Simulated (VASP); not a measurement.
A convergence study with VASP on Cu3Au (L1_2): one setting is varied, all else stays as given below, so the limit is that of these other settings. The cell's lengths are 1 % over those of the tabulated start and one atom is moved, so it is off equilibrium.

```xyz
4
Lattice="3.7875 0.0000 0.0000 0.0000 3.7875 0.0000 0.0000 0.0000 3.7875" Properties=species:S:1:pos:R:3 pbc="T T T"
Cu     0.0000     1.8937     1.8937
Cu     1.8937     0.0000     1.8937
Cu     1.8937     1.8937     0.0000
Au     0.0606     0.0000     0.0000
```

Method: PBE GGA, VASP's PBE PAW potentials (set 64) (plane waves; VASP). The tightest run used: 1000 eV cut-off, 9×9×9 Γ-centred mesh, first-order Methfessel-Paxton smearing of 0.10 eV, potentials Cu Au.

Q: The settings run are ENCUT = 150; ENCUT = 200; ENCUT = 250; ENCUT = 300; ENCUT = 350; ENCUT = 400; ENCUT = 450; ENCUT = 500; ENCUT = 550; ENCUT = 600; ENCUT = 650; ENCUT = 700; ENCUT = 750; ENCUT = 800; ENCUT = 850; ENCUT = 1000. From which on does the energy per atom stay within 0.005 eV/atom of the tightest run?

A: From ENCUT = 300 on: it is off by 0.0024 there and by no more than 0.005 in any finer run, while ENCUT = 250 is off by 0.0743.
```json
[
 {"setting": "ENCUT = 150", "E (eV/atom)": "14.7633", "pressure (GPa)": "-1453.13", "plane waves": "251", "difference judged (eV/atom)": "18.4100"},
 {"setting": "ENCUT = 200", "E (eV/atom)": "-2.2415", "pressure (GPa)": "-204.77", "plane waves": "365", "difference judged (eV/atom)": "1.4052"},
 {"setting": "ENCUT = 250", "E (eV/atom)": "-3.5724", "pressure (GPa)": "-26.59", "plane waves": "499", "difference judged (eV/atom)": "0.0743"},
 {"setting": "ENCUT = 300", "E (eV/atom)": "-3.6491", "pressure (GPa)": "-2.33", "plane waves": "656", "difference judged (eV/atom)": "0.0024"},
 {"setting": "ENCUT = 350", "E (eV/atom)": "-3.6510", "pressure (GPa)": "-0.58", "plane waves": "818", "difference judged (eV/atom)": "0.0043"},
 {"setting": "ENCUT = 400", "E (eV/atom)": "-3.6475", "pressure (GPa)": "-0.85", "plane waves": "1021", "difference judged (eV/atom)": "0.0008"},
 {"setting": "ENCUT = 450", "E (eV/atom)": "-3.6464", "pressure (GPa)": "-0.73", "plane waves": "1197", "difference judged (eV/atom)": "0.0003"},
 {"setting": "ENCUT = 500", "E (eV/atom)": "-3.6467", "pressure (GPa)": "-0.43", "plane waves": "1409", "difference judged (eV/atom)": "0.0000"},
 {"setting": "ENCUT = 550", "E (eV/atom)": "-3.6470", "pressure (GPa)": "-0.32", "plane waves": "1604", "difference judged (eV/atom)": "0.0003"},
 {"setting": "ENCUT = 600", "E (eV/atom)": "-3.6469", "pressure (GPa)": "-0.28", "plane waves": "1839", "difference judged (eV/atom)": "0.0002"},
 {"setting": "ENCUT = 650", "E (eV/atom)": "-3.6467", "pressure (GPa)": "-0.30", "plane waves": "2058", "difference judged (eV/atom)": "0.0000"},
 {"setting": "ENCUT = 700", "E (eV/atom)": "-3.6467", "pressure (GPa)": "-0.31", "plane waves": "2301", "difference judged (eV/atom)": "0.0000"},
 {"setting": "ENCUT = 750", "E (eV/atom)": "-3.6468", "pressure (GPa)": "-0.29", "plane waves": "2557", "difference judged (eV/atom)": "0.0001"},
 {"setting": "ENCUT = 800", "E (eV/atom)": "-3.6469", "pressure (GPa)": "-0.27", "plane waves": "2818", "difference judged (eV/atom)": "0.0002"},
 {"setting": "ENCUT = 850", "E (eV/atom)": "-3.6469", "pressure (GPa)": "-0.26", "plane waves": "3085", "difference judged (eV/atom)": "0.0002"},
 {"setting": "ENCUT = 1000", "E (eV/atom)": "-3.6467", "pressure (GPa)": "-0.28", "plane waves": "3922", "difference judged (eV/atom)": "0.0000"}
]
```

Left out are rungs that failed or repeat a setting and relaxations that didn't move; long series are thinned to 24 rows.

The compound is Cu3Au in the L1_2 structure. The cell was not relaxed at this level, it is distorted from the ideal structure.
